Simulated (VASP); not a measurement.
```yaml
crystal:
  lattice:
    - [4.84302, 0.00000, 0.00000]
    - [-2.42151, 4.19418, 0.00000]
    - [0.00000, 0.00000, 6.02316]
  atoms:
    - { symbol: Ga, position: [0.33333, 0.66667, 0.25000] }
    - { symbol: Ga, position: [0.66667, 0.33333, 0.75000] }
    - { symbol: Bi, position: [0.66667, 0.33333, 0.25000] }
    - { symbol: Bi, position: [0.33333, 0.66667, 0.75000] }
```

Level of theory: PBEsol GGA, VASP's PBE PAW potentials (set 64) (plane waves; VASP). Settings: 400 eV cut-off, 8×8×6 Γ-centred mesh, tetrahedra with Blöchl corrections, potentials Ga_d Bi_d.

Spin-orbit coupling is left out, though it shifts the bands of the heavy elements here.

Problem. Tabulate the total density of states (states/eV per cell) against energy (eV; zero at the valence-band maximum or, without a gap, the Fermi level).

Solution. 
```
E (eV) | DOS (states/eV)
    -9.92 |  0.00
    -9.36 |  0.00
    -8.80 |  0.00
    -8.24 |  0.00
    -7.68 |  0.00
    -7.12 |  0.00
    -6.56 | ###################### 2.37
    -6.00 | ######################## 2.60
    -5.44 | ############## 1.50
    -4.88 | ######### 0.98
    -4.32 | ##### 0.50
    -3.76 | ####### 0.75
    -3.21 | ############### 1.59
    -2.76 | ##################### 2.31
    -2.20 | #################### 2.19
    -1.64 | ############# 1.41
    -1.08 | ############################ 3.03
    -0.52 | ####################### 2.49
     0.04 | ####################### 2.51
     0.60 | ############ 1.28
     1.16 | ############ 1.27
     1.72 | ################# 1.82
     2.28 | ################# 1.84
     2.84 | ############################## 3.24
     3.40 | ################ 1.75
```
Within 2 eV below the Fermi level the largest weight inside VASP's projection spheres is Bi p, then Ga p.

The structure was generated: GaBi was put into the layered h-BN type type (P6_3/mmc), which need not be its known phase. It was relaxed first, which changed the volume by -41 %: c fell from 11.61 to 6.02 Å, so the layers are now bonded to each other and no longer weakly bound sheets as in h-BN.
